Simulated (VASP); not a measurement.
Input:

```xyz
1
Lattice="0.0000 2.7400 2.7400 2.7400 0.0000 2.7400 2.7400 2.7400 0.0000" Properties=species:S:1:pos:R:3 pbc="T T T"
Yb     0.0000     0.0000     0.0000
```

The numbers are results of RPBE GGA, VASP's PBE PAW potentials (set 64) (plane waves; VASP), not measurements. Settings: 520 eV cut-off, 10×10×10 Γ-centred mesh, first-order Methfessel-Paxton smearing of 0.10 eV, potentials Yb_2.

The 4f electrons are frozen in the core of the lanthanide potential, so the 4f levels are missing from the bands. Yb is treated as divalent, with a full 4f shell that carries no moment. Energy and stress use the plane-wave basis of the starting cell.

Problem. The ions, cell shape and volume are relaxed. Predict the relaxed structure.

Solution. 
```xyz
1
Lattice="0.0000 2.7901 2.7901 2.7901 0.0000 2.7901 2.7901 2.7901 0.0000" Properties=species:S:1:pos:R:3 pbc="T T T"
Yb     0.0000     0.0000     0.0000
```
Space group Fm-3m (225), at a tolerance of 0.03 Å.

Problem. How do energy and volume change from the first to the last step?

Solution. The energy (σ→0) changes by -4.6 meV/atom and the volume by +5.6 %, in 3 ionic steps.

The crystal is elemental Yb in the fcc structure. This run relaxes it. Symmetry was kept, so distortions that lower it aren't found.
